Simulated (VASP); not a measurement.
**SrZrO$_{3}$ in VASP 6.6.1, single-point calculation**

INCAR

```
ISMEAR = -1
SIGMA = 0.02
NELM = 120
LCHARG = .FALSE.
IBRION = -1
PREC = Accurate
ISIF = 2
NELECT = 39.98
LASPH = .TRUE.
NBANDS = 28
EDIFF = 1E-7
GGA = PE
LWAVE = .FALSE.
NSW = 0
LREAL = .FALSE.
ENCUT = 520
```

KPOINTS

```
KPOINTS created by Atomic Simulation Environment
0
Gamma
6 6 6
0 0 0
```

POSCAR

```
Sr Zr O
 1.0000000000000000
     4.1476675948706001   -0.0000000000000000    0.0000000000000000
    -0.0000000000000000    4.1476675948706001    0.0000000000000000
     0.0000000000000000    0.0000000000000000    4.1476675948706001
 Sr  Zr  O
   1   1   3
Cartesian
  0.0000000000000000 -0.0000000000000000 -0.0000000000000000
  2.0738337974353001  2.0738337974353001  2.0738337974353001
  2.0738337974353001  2.0738337974353001  0.0000000000000000
  2.0738337974353001 -0.0000000000000000  2.0738337974353001
 -0.0000000000000000  2.0738337974353001  2.0738337974353001
```

The recommended PBE PAW datasets give the neutral cell 40 valence electrons.

Command

```
mpirun -np 1 vasp_std
```

Q: Predict the outcome of this run.

A: It converged. Results: pressure 2.8 GPa.

OSZICAR

```
N       E                     dE             d eps       ncg     rms          rms(c)
DAV:   1     0.301843586118E+03    0.30184E+03   -0.21876E+04  1120   0.139E+03
DAV:   2    -0.288245709579E+02   -0.33067E+03   -0.32062E+03  1360   0.359E+02
DAV:   3    -0.482898338079E+02   -0.19465E+02   -0.19396E+02  1788   0.793E+01
DAV:   4    -0.487531690569E+02   -0.46334E+00   -0.46262E+00  1580   0.103E+01
DAV:   5    -0.487622587840E+02   -0.90897E-02   -0.90887E-02  1584   0.118E+00    0.312E+01
DAV:   6    -0.414764632969E+02    0.72858E+01   -0.36502E+01  1388   0.361E+01    0.154E+01
DAV:   7    -0.414271314475E+02    0.49332E-01   -0.24019E+00  1508   0.857E+00    0.104E+01
DAV:   8    -0.414167953556E+02    0.10336E-01   -0.32560E-01  1308   0.432E+00    0.106E+00
DAV:   9    -0.414088769120E+02    0.79184E-02   -0.74053E-02  1552   0.152E+00    0.650E-01
DAV:  10    -0.414099296194E+02   -0.10527E-02   -0.11562E-02  1608   0.793E-01    0.247E-01
DAV:  11    -0.414098913919E+02    0.38228E-04   -0.92880E-04  1420   0.228E-01    0.538E-02
DAV:  12    -0.414099569905E+02   -0.65599E-04   -0.13124E-04  1436   0.815E-02    0.341E-02
DAV:  13    -0.414099574212E+02   -0.43073E-06   -0.10866E-05  1556   0.242E-02    0.126E-02
DAV:  14    -0.414099569128E+02    0.50846E-06   -0.15755E-06  1564   0.825E-03    0.537E-03
DAV:  15    -0.414099565652E+02    0.34754E-06   -0.46658E-07  1372   0.448E-03    0.861E-04
DAV:  16    -0.414099565488E+02    0.16392E-07   -0.81471E-08   960   0.167E-03
   1 F= -.41409957E+02 E0= -.41409439E+02  d E =-.103411E-02
```

The cell is charged and sits in a uniform background.

On sound settings PBE gives a gap of 3.35 eV on its mesh and a pressure of 3.1 GPa for the intended cell.

The VASP run behind this (5 atoms in its input) took 34 s of wall time on one MPI rank of Intel Xeon Platinum 8488C. The host was shared, so the time is rough.
